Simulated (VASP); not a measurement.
All values below come from PBE GGA, VASP's PBE PAW potentials (set 64) (plane waves; VASP 6.6.1).

A VASP calculation is set up with these files.

**INCAR**
```
ALGO = Normal
EDIFF = 1E-6
ENCUT = 400
GGA = PE
ISIF = 2
ISMEAR = 0
LASPH = .True.
LCHARG = .False.
LREAL = .False.
LWAVE = .False.
NELM = 100
PREC = Accurate
SIGMA = 0.05
SYSTEM = Na2S
```

File POSCAR:
```
Na2S
1.0
  0.0000000000   3.3052350000   3.2603140000
  3.2590900000   0.0000000000   3.2603140000
  3.2590900000   3.3052350000   0.0000000000
Na S
2 1
direct
  0.2500000000   0.2500000000   0.2500000000
  0.7500000000   0.7500000000   0.7500000000
 -0.0113440000   0.0113440000   0.0113440000
```

File KPOINTS:
```
Automatic
0
G
  5 5 5
0 0 0
```

POTCAR, in this order: Na_pv S (PBE.64 set). Program: vasp_std.

Output

File OSZICAR:
```
       N       E                     dE             d eps       ncg     rms          rms(c)
DAV:   1     0.136278144991E+03    0.13628E+03   -0.93786E+03   756   0.126E+03
DAV:   2     0.191756072775E-01   -0.13626E+03   -0.13364E+03   810   0.338E+02
DAV:   3    -0.106314552061E+02   -0.10651E+02   -0.10609E+02   918   0.960E+01
DAV:   4    -0.108170997591E+02   -0.18564E+00   -0.18553E+00   912   0.141E+01
DAV:   5    -0.108209192431E+02   -0.38195E-02   -0.38193E-02   964   0.196E+00    0.369E+00
DAV:   6    -0.100081504260E+02    0.81277E+00   -0.17910E+00   836   0.665E+00    0.297E+00
DAV:   7    -0.995522903058E+01    0.52921E-01   -0.23784E-01   846   0.247E+00    0.194E+00
DAV:   8    -0.996415873884E+01   -0.89297E-02   -0.17691E-02   816   0.126E+00    0.565E-01
DAV:   9    -0.996417549455E+01   -0.16756E-04   -0.81000E-04   990   0.235E-01    0.370E-01
DAV:  10    -0.996592354439E+01   -0.17480E-02   -0.29914E-03   780   0.336E-01    0.104E-01
DAV:  11    -0.996595686156E+01   -0.33317E-04   -0.89299E-05   918   0.964E-02    0.966E-03
DAV:  12    -0.996598386947E+01   -0.27008E-04   -0.44804E-05   822   0.323E-02    0.260E-02
DAV:  13    -0.996598292658E+01    0.94289E-06   -0.79567E-06   894   0.202E-02
   1 F= -.99659829E+01 E0= -.99659829E+01  d E =-.296679E-11
```

File OUTCAR:
```
------------------------ aborting loop because EDIFF is reached ----------------------------------------
  FORCE on cell =-STRESS in cart. coord.  units (eV):
  Direction    XX          YY          ZZ          XY          YZ          ZX
  --------------------------------------------------------------------------------------
  Total        0.1147426     -0.0979620      0.1341343      0.0000000      0.0000000      0.0000000
  in kB        2.6172627     -2.2344986      3.0595835      0.0000000      0.0000000      0.0000000
  external PRESSURE =       1.1474492 kB  Pullay stress =       0.0000000 kB
  volume of cell :       70.24
      direct lattice vectors                 reciprocal lattice vectors
     0.000000000  3.305235000  3.260314000    -0.153417058  0.151275174  0.153359462
     3.259090000  0.000000000  3.260314000     0.153417058 -0.151275174  0.153359462
     3.259090000  3.305235000  0.000000000     0.153417058  0.151275174 -0.153359462
 POSITION                                       TOTAL-FORCE (eV/Angst)
 -----------------------------------------------------------------------------------
      1.62955      1.65262      1.63016         0.103644      0.000000      0.000000
      4.88863      4.95785      4.89047         0.103644      0.000000      0.000000
      0.07394      3.30524      3.26031        -0.207288      0.000000      0.000000
 -----------------------------------------------------------------------------------
    total drift:                               -0.000057      0.000005      0.000005
  FREE ENERGIE OF THE ION-ELECTRON SYSTEM (eV)
  ---------------------------------------------------
  free  energy   TOTEN  =        -9.9659829266 eV

  energy  without entropy=       -9.9659829266  energy(sigma->0) =       -9.96598293
```
(Selected blocks of OUTCAR.)

File OUTCAR:
```
 val. band max:        0.1830489253   @ k =   0.0000   0.0000   0.0000

 cond. band min:       2.6417176487   @ k =   0.0000   0.0000   0.0000


 Fermi energy:         0.3989303859

 k-point     1 :       0.0000    0.0000    0.0000
  band No.  band energies     occupation
      1     -22.0799      2.00000
      2     -22.0798      2.00000
      3     -22.0692      2.00000
      4     -22.0233      2.00000
      5     -22.0223      2.00000
      6     -22.0210      2.00000
      7      -9.9643      2.00000
      8       0.1555      2.00000
      9       0.1804      2.00000
     10       0.1830      2.00000
     11       2.6417      0.00000
     12       7.8983      0.00000
     13       7.9032      0.00000
     14       7.9047      0.00000

 k-point     2 :       0.2000    0.0000    0.0000
  band No.  band energies     occupation
      1     -22.0759      2.00000
      2     -22.0749      2.00000
      3     -22.0655      2.00000
      4     -22.0306      2.00000
      5     -22.0284      2.00000
      6     -22.0264      2.00000
      7      -9.8828      2.00000
      8      -0.5788      2.00000
      9       0.1127      2.00000
     10       0.1389      2.00000
     11       3.6409      0.00000
     12       7.3914      0.00000
     13       7.9258      0.00000
     14       7.9872      0.00000

 k-point     3 :       0.4000    0.0000    0.0000
  band No.  band energies     occupation
      1     -22.0651      2.00000
      2     -22.0615      2.00000
      3     -22.0565      2.00000
      4     -22.0466      2.00000
      5     -22.0420      2.00000
      6     -22.0383      2.00000
      7      -9.7453      2.00000
      8      -1.3522      2.00000
      9       0.0338      2.00000
     10       0.0731      2.00000
     11       4.7773      0.00000
     12       6.7176      0.00000
     13       7.3555      0.00000
     14       7.4569      0.00000

 k-point     4 :       0.2000    0.2000    0.0000
  band No.  band energies     occupation
...
```

The compound is Na2S in the antifluorite structure. The cell was not relaxed at this level, atoms are displaced from their ideal sites.
